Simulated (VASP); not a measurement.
OSZICAR of a VASP run on ZnRh (space group Pm-3m):

OSZICAR:
```
       N       E                     dE             d eps       ncg     rms          rms(c)
DAV:   1     0.166517973581E+03    0.16652E+03   -0.13504E+04  2041   0.186E+03
DAV:   2    -0.656583186408E+01   -0.17308E+03   -0.16983E+03  2002   0.397E+02
DAV:   3    -0.117001264180E+02   -0.51343E+01   -0.50263E+01  2036   0.795E+01
DAV:   4    -0.117547381985E+02   -0.54612E-01   -0.54587E-01  2055   0.764E+00
DAV:   5    -0.117556836653E+02   -0.94547E-03   -0.94545E-03  2070   0.104E+00    0.106E+01
DAV:   6    -0.113530466514E+02    0.40264E+00   -0.18506E+00  2243   0.275E+01    0.524E+00
DAV:   7    -0.113232562259E+02    0.29790E-01   -0.82784E-02  2093   0.313E+00    0.264E+00
DAV:   8    -0.113120578006E+02    0.11198E-01   -0.17925E-02  2097   0.177E+00    0.232E-01
DAV:   9    -0.113113424453E+02    0.71536E-03   -0.23912E-03  2276   0.132E+00    0.850E-02
DAV:  10    -0.113113080496E+02    0.34396E-04   -0.26406E-04  2596   0.317E-01    0.390E-02
DAV:  11    -0.113113073857E+02    0.66388E-06   -0.38569E-05  2178   0.113E-01    0.759E-03
DAV:  12    -0.113113073545E+02    0.31264E-07   -0.12588E-06  1048   0.227E-02
   1 F= -.11311307E+02 E0= -.11311869E+02  d E =-.113113E+02
       N       E                     dE             d eps       ncg     rms          rms(c)
DAV:   1    -0.113134670991E+02   -0.21597E-02   -0.33933E-02  1972   0.279E+00    0.347E-01
DAV:   2    -0.113115032775E+02    0.19638E-02   -0.15445E-02  1966   0.131E+00    0.965E-02
DAV:   3    -0.113113516738E+02    0.15160E-03   -0.87246E-04  2376   0.525E-01    0.509E-02
DAV:   4    -0.113113211303E+02    0.30543E-04   -0.67484E-05  2049   0.124E-01    0.228E-02
DAV:   5    -0.113113115798E+02    0.95505E-05   -0.68594E-06  2015   0.720E-02    0.212E-03
DAV:   6    -0.113113117313E+02   -0.15143E-06   -0.16214E-06  1395   0.130E-02
   2 F= -.11311312E+02 E0= -.11311873E+02  d E =-.437678E-05
       N       E                     dE             d eps       ncg     rms          rms(c)
DAV:   1    -0.113118313883E+02   -0.51981E-03   -0.79073E-03  1971   0.135E+00    0.168E-01
DAV:   2    -0.113113743564E+02    0.45703E-03   -0.36666E-03  1966   0.632E-01    0.474E-02
DAV:   3    -0.113113366676E+02    0.37689E-04   -0.21799E-04  2376   0.260E-01    0.252E-02
DAV:   4    -0.113113293780E+02    0.72896E-05   -0.15522E-05  2038   0.595E-02    0.112E-02
DAV:   5    -0.113113270804E+02    0.22975E-05   -0.14717E-06  1617   0.345E-02    0.951E-04
DAV:   6    -0.113113271268E+02   -0.46411E-07   -0.52651E-07   985   0.883E-03
   3 F= -.11311327E+02 E0= -.11311889E+02  d E =-.197723E-04
```

Problem. Which electronic solver shows in the log?

Solution. It is blocked Davidson (ALGO = Normal, or the opening steps of other solvers). The INCAR had ALGO = Normal.

Problem. Can the final energy be trusted as converged?

Solution. The run converged. It stopped with EDIFF = 1E-6, NELM = 100, NSW = 60 and EDIFFG = -0.01 after 3 ionic steps (LDA (Ceperley-Alder, Perdew-Zunger), plane waves, VASP's LDA PAW potentials (set 64)).

The structure comes from a computed database's ZnRh entry (Pm-3m); how it stands against other phases isn't given here. This run relaxes it. Symmetry was kept, so distortions that lower it aren't found. The start is the result of an earlier pass. The electron count is odd and the run is not spin-polarised, which forces a metal.
